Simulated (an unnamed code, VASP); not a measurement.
# Cross-check of SnSeS between VASP and the unnamed code, part 3 of 3

One calculation is typed for both programs; each brings its own data sets. How far apart do they land? The cell is taken from a series of runs on this material, whose earlier steps may have relaxed, scaled, displaced or heated it; both programs get it as it stands.

VASP 6.6.1 and the unnamed code.

So far: VASP: zone-centre phonons, PBEsol, pair 1; the unnamed code: zone-centre phonons, PBEsol, pair 1; Side by side; VASP: zone-centre phonons, PBEsol, pair 2; the unnamed code: zone-centre phonons, PBEsol, pair 2; the unnamed code: zone-centre phonons, PBEsol, pair 3.

### Step 9. VASP: zone-centre phonons, PBEsol, pair 3

Level of this step: PBEsol; plane waves and PAW (Sn_d, S, Se) (VASP).

The same cell, functional and mesh now go to VASP, with its own data sets.

File INCAR:

```
SYSTEM = SnSeS
PREC = Accurate
ENCUT = 500
EDIFF = 1E-08
NELM = 120
ISMEAR = 0
SIGMA = 0.01
LREAL = .FALSE.
ALGO = Normal
GGA = PS
NBANDS = 19
LORBIT = 11
LWAVE = .FALSE.
LCHARG = .FALSE.
ISIF = 2
IBRION = 8
LASPH = .TRUE.
GGA_COMPAT = .FALSE.
EFERMI = MIDGAP
NELMDL = -8
KPAR = 2
```

File POSCAR:

```
SnSeS
1.0
    3.6500415725      0.0000000000      0.0000000000
   -1.8250207862      3.2255395170      0.0000000000
    0.0000000000      0.0000000000     30.0000000000
Sn S Se
1 1 1
Direct
    0.9997304648      0.9994609296      0.3339270371
    0.3327220656      0.6654441311      0.3827986126
    0.6675474696      0.3350949393      0.2799410172
```

File KPOINTS:

```
Automatic mesh
0
Gamma
9 9 1
0 0 0
```

PAW data sets: Sn_d, S and Se (PBE family, release 64).

Run with:

```sh
> mpirun -np 2 vasp_std
```

Numbers of over 12 decimals in the logs are rounded to 6 here.

The program printed:

```text
[... set-up lines as in an earlier step ...]
 entering main loop
       N       E                     dE             d eps       ncg     rms          rms(c)
DAV:   1     0.179007988471E+03    0.17901E+03   -0.10395E+04  1150   0.997E+02
DAV:   2     0.783302229960E+01   -0.17117E+03   -0.16470E+03  1276   0.219E+02
DAV:   3    -0.133658442367E+02   -0.21199E+02   -0.21083E+02  1225   0.905E+01
DAV:   4    -0.139061955966E+02   -0.54035E+00   -0.53962E+00  1373   0.174E+01
[...]
DAV:  28    -0.135318980741E+02   -0.50854E-07    0.34422E-10  1110   0.569E-05    0.244E-05
DAV:  29    -0.135318981042E+02   -0.30162E-07    0.35734E-10   959   0.459E-05    0.103E-05
DAV:  30    -0.135318981078E+02   -0.35234E-08    0.51651E-10   900   0.180E-05
   1 F= -.13531898E+02 E0= -.13531898E+02  d E =0.000000E+00
 Linear response reoptimize wavefunctions to high precision
DAV:   1    -0.135318981097E+02   -0.18954E-08    0.51743E-10   976   0.153E-05
DAV:   2    -0.135318981096E+02    0.41837E-10    0.52008E-10   773   0.622E-06
 Linear response DOF=           9
 Linear response progress:
[...]
RMM:  11    -0.782751439456E-01   -0.18934E-07   -0.51659E-08  2011   0.302E-05    0.591E-06
RMM:  12    -0.782751610939E-01   -0.17148E-07   -0.11672E-08  2052   0.168E-05    0.224E-06
RMM:  13    -0.782751598704E-01    0.12235E-08    0.12135E-08  1902   0.112E-05    0.166E-06
 first order change of Fermi-energy   0.51084E+00
 force on displaced ion       3 direction 2 :  -0.000  -3.476   0.120
 Linear response progress:
  Degree of freedom:   9/  9
       N       E                     dE             d eps       ncg     rms          rms(c)
RMM:   1    -0.119316966666E+00   -0.11932E+00    0.54821E-02  2155   0.157E+00
RMM:   2    -0.117442717362E+00    0.18742E-02   -0.24681E-03  1714   0.262E-01    0.110E-01
RMM:   3    -0.117182345857E+00    0.26037E-03   -0.33280E-04  1859   0.100E-01    0.487E-02
RMM:   4    -0.117123669149E+00    0.58677E-04   -0.57726E-05  1930   0.438E-02    0.280E-02
[...]
RMM:  14    -0.117106705144E+00    0.25832E-07   -0.36822E-08  1907   0.805E-05    0.376E-05
RMM:  15    -0.117106693942E+00    0.11202E-07   -0.55330E-08  1915   0.106E-04    0.716E-06
RMM:  16    -0.117106701175E+00   -0.72321E-08    0.69278E-08  2002   0.450E-05    0.828E-06
 first order change of Fermi-energy  -0.15484E+01
 force on displaced ion       3 direction 3 :   0.000   0.125 -10.138
 Linear response finished
```

Hardware: 2 MPI ranks of Intel Xeon 6975P-C (Granite Rapids), shared host.

From OUTCAR (step 9):

```text
  Total        1.1132668      0.2725683      0.0244939      0.0000000      0.0002095      0.0000000
  in kB        5.0499656      1.2364159      0.1111086      0.0000000      0.0009502      0.0000000
  external PRESSURE =       2.1324967 kB  Pullay stress =       0.0000000 kB

 POSITION                                       TOTAL-FORCE (eV/Angst)
 -----------------------------------------------------------------------------------
      1.82502      3.22380     10.01781        -0.000000     -0.001089      0.012162
      0.00000      2.14642     11.48396         0.000000      0.000517      0.007761
      1.82502      1.08086      8.39823         0.000000      0.000571     -0.019923
 -----------------------------------------------------------------------------------
    total drift:                                0.000000     -0.000170      0.000936

[... 1 part as in an earlier step ...]

[... 1 further part left out ...]
```

### Step 10. Differences

What differs besides the data sets and the points named for the pairs above, as far as they apply: the data sets hold 36 valence electrons in the unnamed code (on its PAW soft_1 files) and 26 in VASP. Total energies have different zeros and are not compared.

Both answers:

```csv
quantity,unnamed code,VASP,difference
optical mode 1 (cm⁻¹),133.7,134.1,-0.24 %
optical mode 2 (cm⁻¹),135.4,135.8,-0.31 %
optical mode 3 (cm⁻¹),186.8,185.4,+0.74 %
optical mode 4 (cm⁻¹),195.2,194.1,+0.54 %
optical mode 5 (cm⁻¹),225.8,226.3,-0.24 %
optical mode 6 (cm⁻¹),331.7,332.1,-0.13 %
```

Modes are paired by rising frequency, not by their patterns, so a pair may set unlike modes beside each other; they are those without the splitting of longitudinal modes. Where the cell holds vacuum, a pressure given here is an average over it and none of the material.

### Step 11. What came out

```json
{
  "r.m.s. difference of the optical zone-centre modes, each program's sorted by frequency (zone-centre phonons, PBEsol, pair 1)": "0.84 cm⁻¹",
  "difference in optical mode 3 (zone-centre phonons, PBEsol, pair 1)": "+0.7 %",
  "r.m.s. difference of the optical zone-centre modes, each program's sorted by frequency (zone-centre phonons, PBEsol, pair 2)": "0.80 cm⁻¹",
  "difference in optical mode 3 to 4 (zone-centre phonons, PBEsol, pair 2)": "+0.7 %",
  "r.m.s. difference of the optical zone-centre modes, each program's sorted by frequency (zone-centre phonons, PBEsol, pair 3)": "0.79 cm⁻¹",
  "difference in optical mode 3 (zone-centre phonons, PBEsol, pair 3)": "+0.7 %"
}
```

The r.m.s. difference of the optical zone-centre modes, each program's sorted by frequency is 0.84 cm⁻¹ (zone-centre phonons, PBEsol, pair 1). The data sets hold unlike numbers of valence electrons (36 in the unnamed code and 26 in VASP), so part of the differences may come from the potentials. Among the rows given in per cent, the largest difference of the zone-centre phonons, PBEsol, pair 1 pair is in optical mode 3, +0.7 %. Among the rows given in per cent, the largest difference of the zone-centre phonons, PBEsol, pair 2 pair is in optical mode 3 to 4, +0.7 %. Among the rows given in per cent, the largest difference of the zone-centre phonons, PBEsol, pair 3 pair is in optical mode 3, +0.7 %. How closely two codes agree says nothing of how well the functional describes the real material.

[Lines on the potential files, build, host, timing and source positions are cut from VASP's logs without a mark.]

[Logs are printed without paths, hosts, clocks, repeated set-up lines and the standing remarks that a program may print on its own settings, such as how far it seeks lower states.]

[Hosts, paths, dates, database ids (printed as entryN), source tags and the programs' standing remarks are cut or masked in the printed files.]

[VASP runs that did not converge can be left out without a line of their own.]
